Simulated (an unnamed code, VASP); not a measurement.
## Cross-check of SnI2 between VASP and the unnamed code

Wanted: the spread between two codes on one cell, functional and k mesh. The cell is generated by rule, not measured, and may not be a known phase. The cell is taken from a series of runs on this material, whose earlier steps may have relaxed, scaled, displaced or heated it; both programs get it as it stands.

Program: the unnamed code. Level of theory: plane waves, with VASP 6.6.1 beside it; r2SCAN. Results are calculated unless marked as measured.

## 1. The structure

Symmetry: Fm-3m, No. 225, cubic system. The conventional cell has a = 7.850 Å, b = 7.850 Å, c = 7.850 Å, α = 90.00°, β = 90.00°, γ = 90.00°. Nearest to Sn lie 8 I at 3.40 Å. Nearest to I lie 4 Sn at 3.40 Å. Farther neighbours and most contacts between anions are not listed.

## 2. VASP: relaxation of cell and atoms, r2SCAN, pair 1

The relaxed volume is the usual yardstick between codes: in a stiff, nearly cubic crystal its relative difference is about their pressure difference at one cell divided by the bulk modulus.

Lines of VASP's logs that name or quote its potential files are left out.

INCAR reads:

```
SYSTEM = SnI2
PREC = Accurate
ENCUT = 550
EDIFF = 1E-07
NELM = 120
ISMEAR = 0
SIGMA = 0.02
LREAL = .FALSE.
ALGO = Normal
METAGGA = R2SCAN
LASPH = .TRUE.
NBANDS = 20
LORBIT = 11
LWAVE = .FALSE.
LCHARG = .FALSE.
ISIF = 3
IBRION = 2
NSW = 80
EDIFFG = -0.005
GGA_COMPAT = .FALSE.
NELMIN = 4
EFERMI = MIDGAP
LMIXTAU = .TRUE.
KPAR = 2
```

POSCAR reads:

```
SnI2
1.0
    0.0000000000      3.9248300000      3.9248300000
    3.9248300000      0.0000000000      3.9248300000
    3.9248300000      3.9248300000      0.0000000000
Sn I
1 2
Direct
    0.0000000000      0.0000000000      0.0000000000
    0.2500000000      0.2500000000      0.2500000000
    0.7500000000      0.7500000000      0.7500000000
```

KPOINTS reads:

```
Automatic mesh
0
Gamma
6 6 6
0 0 0
```

PAW data sets: Sn_d and I (PBE family, release 64).

Run with:

```console
$ mpirun -np 2 vasp_std
```

Numbers of over 12 decimals in the logs are rounded to 6 here.

What it wrote:

```text
[banner, memory and clock lines left out]
running    2 mpi-ranks, on    1 nodes
 distrk:  each k-point on    1 cores,    2 groups
 distr:  one band on    1 cores,    1 groups

 POSCAR found type information on POSCAR SnI
 POSCAR found :  2 types and       3 ions
|                                                                             |
|               ----> ADVICE to this user running VASP <----                  |
|                                                                             |
|     You enforced a specific xc type in the INCAR file but a different       |
|     [... a line on the potential file left out ...]
|     I HOPE YOU KNOW WHAT YOU ARE DOING!                                     |
|                                                                             |

 LDA part: xc-table for (None), standard interpolation
 POSCAR, INCAR and KPOINTS ok, starting setup
 FFT: planning ... GRIDC
 FFT: planning ... GRID_SOFT
 FFT: planning ... GRID
 WAVECAR not read
 entering main loop
       N       E                     dE             d eps       ncg     rms          rms(c)
DAV:   1     0.144722579668E+03    0.14472E+03   -0.12840E+04   644   0.147E+03
DAV:   2    -0.549023995494E+02   -0.19962E+03   -0.19144E+03   712   0.348E+02
DAV:   3    -0.789429209013E+02   -0.24041E+02   -0.23690E+02   760   0.116E+02
DAV:   4    -0.798624120137E+02   -0.91949E+00   -0.91710E+00   724   0.243E+01
DAV:   5    -0.798990038647E+02   -0.36592E-01   -0.36590E-01   868   0.502E+00    0.385E+00
DAV:   6    -0.756235313881E+02    0.42755E+01   -0.13852E+00   660   0.141E+01    0.332E+00
DAV:   7    -0.744869522222E+02    0.11366E+01   -0.73681E-01   664   0.684E+00    0.114E+00
DAV:   8    -0.749480647352E+02   -0.46111E+00   -0.85751E-01   640   0.533E+00    0.560E-01
DAV:   9    -0.747856029279E+02    0.16246E+00   -0.16744E-01   648   0.327E+00    0.757E-01
DAV:  10    -0.747861400161E+02   -0.53709E-03   -0.42098E-03   740   0.423E-01    0.774E-01
DAV:  11    -0.747926744015E+02   -0.65344E-02   -0.84978E-03   672   0.848E-01    0.513E-01
DAV:  12    -0.749311640224E+02   -0.13849E+00   -0.27597E-01   640   0.378E+00    0.803E-01
DAV:  13    -0.749320828227E+02   -0.91880E-03   -0.83563E-03   676   0.584E-01    0.707E-01
DAV:  14    -0.749282468121E+02    0.38360E-02   -0.40516E-04   640   0.214E-01    0.715E-01
[...]
DAV:  35    -0.749687907116E+02    0.61581E-06   -0.24254E-07   548   0.503E-03    0.778E-02
DAV:  36    -0.749687898204E+02    0.89121E-06   -0.12598E-06   640   0.858E-03    0.677E-02
DAV:  37    -0.749687890767E+02    0.74369E-06   -0.97221E-07   640   0.977E-03    0.573E-02
DAV:  38    -0.749687893140E+02   -0.23730E-06   -0.22755E-07   560   0.557E-03    0.506E-02
DAV:  39    -0.749687883562E+02    0.95788E-06   -0.93784E-07   640   0.837E-03    0.336E-02
DAV:  40    -0.749687887133E+02   -0.35719E-06   -0.61866E-07   640   0.769E-03    0.186E-02
DAV:  41    -0.749687884811E+02    0.23229E-06   -0.27700E-07   560   0.409E-03    0.867E-03
DAV:  42    -0.749687885434E+02   -0.62339E-07   -0.81821E-08   408   0.263E-03
   1 F= -.74968789E+02 E0= -.74968789E+02  d E =-.749688E+02
 curvature:   0.00 expect dE= 0.000E+00 dE for cont linesearch  0.000E+00
 trial: gam= 0.00000 g(F)=  0.199E-47 g(S)=  0.164E-02 ort = 0.000E+00 (trialstep = 0.100E+01)
 search vector abs. value=  0.164E-02
 bond charge predicted
       N       E                     dE             d eps       ncg     rms          rms(c)
DAV:   1    -0.749839719007E+02   -0.15183E-01   -0.34031E-01   820   0.653E+00    0.730E-01
DAV:   2    -0.749724295758E+02    0.11542E-01   -0.21141E-02   832   0.160E+00    0.307E-01
DAV:   3    -0.749692959496E+02    0.31336E-02   -0.87576E-03   844   0.104E+00    0.122E-01
DAV:   4    -0.749694940121E+02   -0.19806E-03   -0.14939E-03   640   0.314E-01    0.748E-02
DAV:   5    -0.749690492911E+02    0.44472E-03   -0.13125E-03   640   0.285E-01    0.425E-02
DAV:   6    -0.749695992246E+02   -0.54993E-03   -0.63846E-04   640   0.187E-01    0.127E-02
DAV:   7    -0.749695945916E+02    0.46330E-05   -0.23729E-05   736   0.424E-02    0.375E-03
DAV:   8    -0.749696035314E+02   -0.89399E-05   -0.88453E-06   648   0.296E-02    0.300E-03
DAV:   9    -0.749696027971E+02    0.73431E-06   -0.51812E-07   652   0.653E-03    0.152E-03
DAV:  10    -0.749696024782E+02    0.31892E-06   -0.94805E-07   640   0.985E-03    0.583E-04
DAV:  11    -0.749696027373E+02   -0.25911E-06   -0.19235E-07   584   0.463E-03    0.326E-04
DAV:  12    -0.749696025010E+02    0.23629E-06   -0.11125E-07   504   0.470E-03    0.187E-04
DAV:  13    -0.749696027632E+02   -0.26213E-06   -0.32897E-08   384   0.266E-03    0.151E-04
DAV:  14    -0.749696027629E+02    0.27603E-09   -0.72370E-09   320   0.116E-03
   2 F= -.74969603E+02 E0= -.74969603E+02  d E =-.814220E-03
 trial-energy change:   -0.000814  1 .order   -0.000803   -0.001638    0.000031
 step:   0.9819(harm=  0.9811)  dis= 0.00000  next Energy=   -74.969603 (dE=-0.815E-03)
 reached required accuracy - stopping structural energy minimisation
```

OUTCAR, selected parts (step 2):

```text
ion  position               nearest neighbor table
   1  0.000  0.000  0.000-   3 3.40   3 3.40   3 3.40   2 3.40   3 3.40   2 3.40   2 3.40   2 3.40

  LATTYP: Found a face centered cubic cell.
 ALAT       =     7.8496600000

 Subroutine GETGRP returns: Found 48 space group operations
 (whereof 48 operations were pure point group operations)

The static configuration has the point symmetry O_h .

 Found     16 irreducible k-points:

   k-points           NKPTS =     16   k-points in BZ     NKDIM =     16   number of bands    NBANDS=     20

   dimension x,y,z NGX =    42 NGY =   42 NGZ =   42
   dimension x,y,z NGXF=    84 NGYF=   84 NGZF=   84

   ENCUT  =  550.0 eV  40.42 Ry    6.36 a.u.  10.61 10.61 10.61*2*pi/ulx,y,z

   NELECT =      28.0000    total number of electrons

 k-points in reciprocal lattice and weights: Automatic mesh
   0.00000000  0.00000000  0.00000000       0.005
   0.16666667  0.00000000  0.00000000       0.037
   0.33333333  0.00000000  0.00000000       0.037
   0.50000000  0.00000000  0.00000000       0.019
   0.16666667  0.16666667  0.00000000       0.028
   0.33333333  0.16666667  0.00000000       0.111
   0.50000000  0.16666667  0.00000000       0.111
  -0.33333333  0.16666667  0.00000000       0.111
  -0.16666667  0.16666667  0.00000000       0.056
[...]
-0.33333333  0.33333333  0.16666667       0.111
  -0.33333333  0.50000000  0.16666667       0.056

 average (electrostatic) potential at core
       1-109.4532       2 -96.8093       3 -96.8093

 E-fermi :   3.9366

 k-point     1 :       0.0000    0.0000    0.0000
  band No.  band energies     occupation
    ...
     10       0.6325      2.00000
     11       0.6325      2.00000
     12       1.7111      2.00000
     13       1.7111      2.00000
     14       1.7111      2.00000
     15       5.0628      0.00000
     16       5.0628      0.00000
     17       5.0628      0.00000
     18       9.2173      0.00000
     19       9.2173      0.00000
    ...

 k-point     2 :       0.1667    0.0000    0.0000
  band No.  band energies     occupation
    ...
     10       0.6006      2.00000
     11       0.6006      2.00000
     12       1.6089      2.00000
     13       1.6089      2.00000
     14       2.2984      2.00000
     15       5.2479      0.00000
     16       5.2951      0.00000
     17       5.2951      0.00000
     18       9.6523      0.00000
     19       9.6523      0.00000
    ...

 k-point     3 :       0.3333    0.0000    0.0000
  band No.  band energies     occupation
    ...
     10       0.5643      2.00000
     11       0.5908      2.00000
     12       1.3831      2.00000
     13       1.3831      2.00000
     14       2.7540      2.00000
     15       5.8806      0.00000
     16       5.8806      0.00000
     17       6.2030      0.00000
     18       9.9355      0.00000
     19      10.4907      0.00000
    ...

  Total        0.0035420      0.0035420      0.0035420      0.0000000      0.0000000      0.0000000
  in kB        0.0473510      0.0473510      0.0473510      0.0000000      0.0000000      0.0000000
  external PRESSURE =       0.0473510 kB  Pullay stress =       0.0000000 kB

  energy-cutoff  :      550.00
  volume of cell :      119.85
      direct lattice vectors                 reciprocal lattice vectors
    -0.000000000  3.913201940  3.913201940    -0.127772604  0.127772604  0.127772604
     3.913201940  0.000000000  3.913201940     0.127772604 -0.127772604  0.127772604
     3.913201940  3.913201940  0.000000000     0.127772604  0.127772604 -0.127772604

 POSITION                                       TOTAL-FORCE (eV/Angst)
 -----------------------------------------------------------------------------------
      3.91320      3.91320      0.00000        -0.000000     -0.000000     -0.000000
      1.95660      1.95660      1.95660        -0.000000     -0.000000     -0.000000
      5.86980      5.86980      5.86980         0.000000      0.000000      0.000000
 -----------------------------------------------------------------------------------
    total drift:                               -0.000000      0.000000      0.000000

  FREE ENERGIE OF THE ION-ELECTRON SYSTEM (eV)
  ---------------------------------------------------
  free  energy   TOTEN  =       -74.9696027629 eV

  energy  without entropy=      -74.9696027629  energy(sigma->0) =      -74.96960276

 reached required accuracy - stopping structural energy minimisation

 total charge
# of ion       s       p       d       tot
------------------------------------------
    1        1.420   0.492   9.964  11.876
    2        1.517   2.807   0.013   4.337
    3        1.517   2.807   0.013   4.337
--------------------------------------------------
tot          4.454   6.106   9.990  20.550

[... 3 further parts left out ...]
```

CONTCAR:

```
SnI2
   1.00000000000000
    -0.0000000000000000    3.9132019399029785    3.9132019399029785
     3.9132019399029785    0.0000000000000000    3.9132019399029785
     3.9132019399029785    3.9132019399029785    0.0000000000000000
  Sn              I
     1     2
Direct
     0.0000000000000000    0.0000000000000000    1.0000000000000000
     0.2500000000000000    0.2500000000000000    0.2500000000000000
     0.7500000000000000    0.7500000000000000    0.7500000000000000
```

## 3. The unnamed code: relaxation of cell and atoms, r2SCAN, pair 1

The unnamed code runs on its default PAW (the set named soft_2) files.

The same cell, functional, mesh and smearing now go to the unnamed code, which takes its cutoff from its data sets.

input.yaml reads:

```yaml
crystal:
  lattice:
    - [0.0, 3.92483, 3.92483]
    - [3.92483, 0.0, 3.92483]
    - [3.92483, 3.92483, 0.0]
  atoms:
    - { symbol: Sn, position: [0.0, 0.0, 0.0] }
    - { symbol: I, position: [0.25, 0.25, 0.25] }
    - { symbol: I, position: [0.75, 0.75, 0.75] }
kpoints:
  mp_grid: { grid: [6, 6, 6] }
hamiltonian:
  xc: r2scan
scf:
  occupations: { method: gaussian, width: 0.02 }
output:
  forces: true
  stress: true
  eigenvalues: true
  write_density: true
  write_potential: true
  elf: true
  volumetric_format: npy
relax:
  adjacent_minimum: "off"
  f_tol: 0.005
  max_steps: 80
  cell: { stress_tol: 0.05 }
```

Run with:

```console
$ dft run input.yaml --threads 4 --pin off --max-ram 7168MiB --backend cpu --events-out ev --progress --plain --runs-dir out
```

What it wrote:

```text
Engine: dft, aarch64-unknown-linux-gnu
Pseudopotentials: kind: paw
Pseudopotential: Sn, paw, valence charge 14, recommended cutoff 500 eV (meta_gga), Sn.paw
Pseudopotential: I, paw, valence charge 17, recommended cutoff 500 eV (meta_gga), I.paw
Functional definition: r2SCAN
  parameter k0 = 0.174
  parameter k1 = 0.065
  parameter a1 = 4.9479
  exchange = r2scan_x(k0 = k0, k1 = k1, a1 = a1)
  correlation = r2scan_c
Crystal: 3 atoms, lattice volume = 120.918 Å³
Basis set: ecut = 500 eV, 3119 PW (Γ), exchange–correlation on 180×180×180 points (64 copies of the dense FFT grid, shifted against one another)
Bands: 29, of which v1, the nominal top of the filled ones, is band 24 counted from 1 (23 counted from 0)
Symmetry: 48 space group operations
Space group: Fm-3m (ITA 225), of the structure as read, at distance tolerance 4.9e-5 Å
k-points: 16 of 216
Non-local potential: Sn, projectors of the file, l = 0: 2, l = 1: 2, l = 2: 2, l = 3: 2
Non-local potential: I, projectors of the file, l = 0: 2, l = 1: 2, l = 2: 2, l = 3: 2
PAW form: soft (Blöchl's): semilocal exchange-correlation on the pseudo side does not see the compensation charge
PAW frozen core: Sn, regenerated for the run's functional (the file was generated under x = pbe(κ = 0.804, μ = 0.219515), c = pbe(β = 0.066725))
PAW frozen core: I, regenerated for the run's functional (the file was generated under x = pbe(κ = 0.804, μ = 0.219515), c = pbe(β = 0.066725))
PAW one-centre angular grid: Sn, 590 points (default); XC on 249 of its mesh's 2787 points in the sphere
PAW one-centre angular grid: I, 590 points (default); XC on 160 Gauss nodes
Initial density: superposition of atomic densities (neutral atoms: chi_scale 0, normalization atom), corrected by the library's trained network
Initial wavefunctions: pseudopotential atomic-orbital guess
Functional: x = r2scan, c = r2scan; τ floored in thin density (d = 2e-4 eV/Å³)
SCF iter   1: F=—  HF=-21095.790068 eV  |F-HF|=—  |Δ(HF+E_count)|=         —  Δρ=2.60e-3  dr2=9.31e-3  dr2_τ=1.68e-3  ethr=1.77e-3  ⟨swp⟩=9.0  Hψ=2342  notcnv=0
preconditioner: auto → Resta (q_TF=auto, 2.339 Å⁻¹)  ε∞=3.4  [insulator: Δε(μ)=1.803 eV  Ē_g=9.228 eV  σ=0.020 eV  W_gap=1.00  n_scr=26 (ndim 8)  ℏωp=14.3 eV  f_vac=0.131  D(μ)=0.00/eV (n_scr^D=0)  ε∞_Penn≈3.4]
SCF iter   2: F=—  HF=-21095.796326 eV  |F-HF|=—  |Δ(HF+E_count)|=   6.26e-3  Δρ=1.39e-3  dr2=3.21e-3  dr2_τ=3.70e-5  ethr=1.94e-5  ⟨swp⟩=2.8  Hψ=909  notcnv=0  defer=16
SCF iter   3: F=—  HF=-21095.796593 eV  |F-HF|=—  |Δ(HF+E_count)|=   2.67e-4  Δρ=4.53e-4  dr2=2.12e-4  dr2_τ=1.24e-5  ethr=6.68e-6  ⟨swp⟩=2.1  Hψ=897  notcnv=0  defer=16
SCF iter   4: F=—  HF=-21095.796504 eV  |F-HF|=—  |Δ(HF+E_count)|=   8.91e-5  Δρ=1.93e-4  dr2=4.82e-5  dr2_τ=7.50e-7  ethr=4.42e-7  ⟨swp⟩=2.0  Hψ=832  notcnv=0  defer=16
SCF iter   5: F=—  HF=-21095.796555 eV  |F-HF|=—  |Δ(HF+E_count)|=   5.07e-5  Δρ=5.35e-5  dr2=6.15e-6  dr2_τ=1.68e-7  ethr=1.00e-7  ⟨swp⟩=2.0  Hψ=841  notcnv=0  defer=16
SCF iter   6: F=—  HF=-21095.796559 eV  |F-HF|=—  |Δ(HF+E_count)|=   4.47e-6  Δρ=1.88e-5  dr2=4.99e-7  dr2_τ=9.06e-9  ethr=1.28e-8  ⟨swp⟩=2.0  Hψ=592  notcnv=0  defer=16
SCF iter   7: F=-21095.796560 eV  HF=-21095.796560 eV  |F-HF|=4.11e-8  |Δ(HF+E_count)|=   5.79e-7  Δρ=7.14e-6  dr2=5.15e-8  dr2_τ=1.42e-9  ethr=2.08e-10  ⟨swp⟩=15.2  Hψ=3795  notcnv=0
SCF 1 converged in 7 iterations: F = -21095.796560 eV  dr2 = 5.15e-8
  greatest PAW one-centre occupation: 0.999 electrons in one spin orbital (limit 2), on the I atom at site 2 (counted from 0), in its partial waves of l = 2
relax step   1: F+E_penalty+E_count = -21095.79655957 eV  Δ(F+E_penalty+E_count) = +0.000e0 eV  max|allowed force component| = 6.168e-18 eV/Å  Δτ_max = 0.0000 Å  P = -0.221 GPa  Ω = 120.918 Å³  (7 SCF iters, dr2 threshold 1.00e-7 eV, accepted)
[...]
relax step   2: F+E_penalty+E_count = -21095.79730258 eV  Δ(F+E_penalty+E_count) = -7.430e-4 eV  max|allowed force component| = 1.619e-17 eV/Å  Δτ_max = 0.0000 Å  P = -0.032 GPa  Ω = 120.097 Å³  energy of the carried Pulay correction = +8.905e-5 eV  (5 SCF iters, dr2 threshold 1.22e-7 eV, accepted)
[...]
relax step   3: F+E_penalty+E_count = -21095.79722577 eV  Δ(F+E_penalty+E_count) = +7.681e-5 eV  max|allowed force component| = 2.197e-17 eV/Å  Δτ_max = 0.0000 Å  P = -0.033 GPa  Ω = 120.097 Å³  stress off target by 3.30e-2 GPa  SCF on the basis re-selected at this cell (its energy is not comparable with the rows above)  (5 SCF iters)
basis re-selected at this cell: Δ(F+E_penalty+E_count) = +7.681e-5 eV, ΔP = -0.001 GPa vs the last step (what re-selecting the basis moved, of the pressure what is left beyond the Pulay correction that the steps carried, after the strain that the cell walked since its last selection, with what the two solves' SCF thresholds leave and, on support functions, any second-order correction that the steps lacked; it is no m [...]
SCF converged after 5 iterations
Free energy (F): -21095.797226 eV
Harris-Foulkes:  -21095.797226 eV  (|F-HF|=0.00e0)
Internal energy: -21095.797226 eV  (E = F + TS)
E sigma→0 (E₀):  -21095.797226 eV
Fermi energy:    6.195269 eV
--- Per-component energies (eV) ---
  E_band       = -946.674270
  E_kinetic    = 559.979034
  E_local      = -5179.593292  (includes V_loc(G=0)·N_el)
  E_nonlocal   = -215.610197
  E_hartree    = 2728.689278
  E_xc         = -616.874465
  E_vxc        = -383.317108  (∫ρ·V_xc dr)
  E_paw        = -13830.087211  (= ΣΔE_a)
  E_vpaw       = -1208.213902  (= ΣTr[D̂ρ^β])
  E_aug_tail   = -0.000055  (compensation charges beyond the density's cutoff)
  E_vtau       = 22.702744  (kinetic-family band-sum trace: ∫τ·v_τ [+ j·A + Jᵃ·Aᵃ] dr)
  E_ewald      = -4543.181745
  E_core_change = 0.881426  (= ΣΔE_core)
  E_smearing   = -0.000000  (= −TS)
  E_closure    = -0.000000  (closes the sum)
  Σ components = -21095.797226   (vs F -21095.797226, Δ=0.00e0)
--- Forces (eV/Å), atoms counted from 1 ---
  atom   1  Sn    -0.00000000     0.00000000    -0.00000000
  atom   2  I      0.00000000    -0.00000000     0.00000000
  atom   3  I      0.00000000     0.00000000    -0.00000000
  max |Σ_I F_I| component: 2.31e-18 eV/Å
--- Stress (GPa, compression-positive) ---
       -0.033019      -0.000000      -0.000000
       -0.000000      -0.033019      -0.000000
       -0.000000      -0.000000      -0.033019
  P = ⅓ Tr σ = -0.0330 GPa (-0.330 kbar)
--- Band table (eV; the first three rows and the last of 16) ---
  k-point 0: bands = [... 20 lower, 2.8966, 3.9729, 3.9729, 3.9729, 7.3234, 7.3234, 7.3234, 11.4975, ... 1 higher]
  k-point 1: bands = [... 20 lower, 2.8651, 3.8709, 3.8709, 4.5573, 7.5078, 7.5552, 7.5552, 11.9326, ... 1 higher]
  k-point 2: bands = [... 20 lower, 2.8552, 3.6456, 3.6456, 5.0106, 8.1386, 8.1386, 8.4580, 12.2029, ... 1 higher]
  k-point 15: bands = [... 20 lower, 3.7929, 4.1007, 5.0235, 5.2114, 8.2583, 8.7135, 9.0433, 11.7906, ... 1 higher]
--- Relaxed structure (2 steps of the walk, 2 accepted, 1 SCFs on fresh bases) ---
  F+E_penalty+E_count = -21095.79722577 eV   max|allowed force component| = 2.197e-17 eV/Å   (the final SCF, on the basis selected at the relaxed cell)
  cell:  # Å, volume = 120.0967 Å³
    - [0, 3.915919, 3.915919]
    - [3.915919, 0, 3.915919]
    - [3.915919, 3.915919, 0]
  atoms:
    - { symbol: Sn, position: [0, 0, 0] }
    - { symbol: I, position: [0.250000, 0.250000, 0.250000] }
    - { symbol: I, position: [0.750000, 0.750000, 0.750000] }
```

Elapsed: 8.2 s, on 4 threads of Arm Neoverse V1, shared host; peak memory 0.82 GiB.

## 4. Side by side

Known differences besides the potentials themselves: VASP keeps PBE cores, the unnamed code makes them for the functional; the data sets hold 48 valence electrons in the unnamed code (on its default PAW (the set named soft_2) files) and 28 in VASP; the cutoff is 500 eV in the unnamed code and 550 eV in VASP; the unnamed code adds a Pulay correction to the stress that steers its cell, VASP none. Total energies have different zeros and are not compared.

Both answers:

| quantity | unnamed code | VASP | difference |
| --- | --- | --- | --- |
| volume (Å³) | 120.10 | 119.85 | +0.21 % |
| edge a after relaxation, in the typed setting (Å) | 5.538 | 5.534 | +0.07 % |

(Part 1 of 2 ends here.)

[Lines on the potential files, build, host, timing and source positions are cut from VASP's logs without a mark.]

[Logs are printed without paths, hosts, clocks, repeated set-up lines and the standing remarks that a program may print on its own settings, such as how far it seeks lower states.]

[Hosts, paths, dates, database ids (printed as entryN), source tags and the programs' standing remarks are cut or masked in the printed files.]

[VASP runs that did not converge can be left out without a line of their own.]
